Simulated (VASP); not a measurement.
These are LDA (Ceperley-Alder, Perdew-Zunger), VASP's LDA PAW potentials (set 64) (plane waves; VASP 6.6.1) values and carry that method's errors.

VASP input:

INCAR:
```
SYSTEM=TiO2
PREC=Accurate; ENCUT=620; LREAL=.FALSE.
LASPH=.TRUE.
EDIFF=1E-6; NELM=100; ALGO=Normal
LMAXMIX=4
ISMEAR=0; SIGMA=0.05
IBRION=2; NSW=40; ISIF=3
EDIFFG=-0.02; PSTRESS=450
LWAVE=.FALSE.; LCHARG=.FALSE.
```

**KPOINTS**
```
Automatic mesh
0
Gamma
8 8 8
0 0 0
```

**POSCAR**
```
TiO2
1
   -1.8387881034     1.8387881034     4.0306729625
    1.8387881034    -1.8387881034     4.0306729625
    1.8387881034     1.8387881034    -4.0306729625
Ti O
2 4
Direct
  0.7500000000   0.2500000000   0.5000000000
  0.0000000000   0.0000000000   0.0000000000
  0.5166834897   0.0166834897   0.5000000000
  0.7666834897   0.7666834897   0.0000000000
  0.2333165103   0.2333165103   0.0000000000
  0.9833165103   0.4833165103   0.5000000000
```

POTCAR, in this order: Ti_sv O (LDA.64 set). Program: vasp_std.

**Question.** What does the run give for the energy per atom (σ→0, without the PV term) and band gap (on the k-mesh)?

**Answer.** 
* **energy per atom (σ→0)**: -9.553 eV/atom
* **band gap (on the k-mesh)**: 1.47 eV

File OSZICAR:
```
...
DAV:   9    -0.573145547411E+02    0.61260E-01   -0.61857E-01  4392   0.828E+00    0.955E-01
DAV:  10    -0.573207240599E+02   -0.61693E-02   -0.59318E-02  3684   0.208E+00    0.264E-01
DAV:  11    -0.573195162733E+02    0.12078E-02   -0.75390E-03  4132   0.633E-01    0.638E-02
DAV:  12    -0.573195711775E+02   -0.54904E-04   -0.69448E-04  4340   0.250E-01    0.688E-02
DAV:  13    -0.573195607388E+02    0.10439E-04   -0.15102E-04  4112   0.882E-02    0.134E-02
DAV:  14    -0.573195613246E+02   -0.58575E-06   -0.12321E-05  4412   0.325E-02    0.102E-02
DAV:  15    -0.573195606883E+02    0.63629E-06   -0.58481E-06  3660   0.269E-02
   1 F= -.42008585E+02 E0= -.42008585E+02  d E =-.420086E+02
```

The compound is TiO2 in the anatase structure, one of several forms; rutile is the usual stable one at ambient pressure. It was relaxed first under an external pressure of 45 GPa, where real anatase would have turned into denser forms; here the anatase structure is kept. The F and E0 in the last line of OSZICAR include the PV term, so they are enthalpies; the energy itself is in the last DAV line.
